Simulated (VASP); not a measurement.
Input:

```
CELL_PARAMETERS angstrom
      1.51056    -2.61637     0.00000
      1.51056     2.61637     0.00000
      0.00000     0.00000     3.34101
ATOMIC_POSITIONS crystal
  Zr 0.00000 0.00000 0.00000
  B  0.33333 0.66667 0.50000
  B  0.66667 0.33333 0.50000
```

Level of theory: PBEsol GGA, VASP's PBE PAW potentials (set 64) (plane waves; VASP). Settings: 620 eV cut-off, 12×12×9 Γ-centred mesh, first-order Methfessel-Paxton smearing of 0.10 eV, potentials Zr_sv B.

Q: The starting cell is already compressed, to about 44.5 GPa. The ions, cell shape and volume at an external pressure of 45.0 GPa are relaxed. Which structure does the run end with?

A: 
```
CELL_PARAMETERS angstrom
      1.50970    -2.61488     0.00000
      1.50970     2.61488     0.00000
      0.00000     0.00000     3.34015
ATOMIC_POSITIONS crystal
  Zr 0.00000 0.00000 0.00000
  B  0.33333 0.66667 0.50000
  B  0.66667 0.33333 0.50000
```
Space group P6/mmm (191), at a tolerance of 0.03 Å.

Q: How do energy and volume change from the first to the last step?

A: The energy (σ→0) changes by +3.4 meV/atom and the volume by -0.1 %, in 3 ionic steps.

The compound is ZrB2 in the AlB2 type structure. This run relaxes it under an external pressure of 45 GPa from a cell already close to that pressure, so the changes aren't those of compression from zero pressure. Symmetry was kept, so distortions that lower it aren't found.
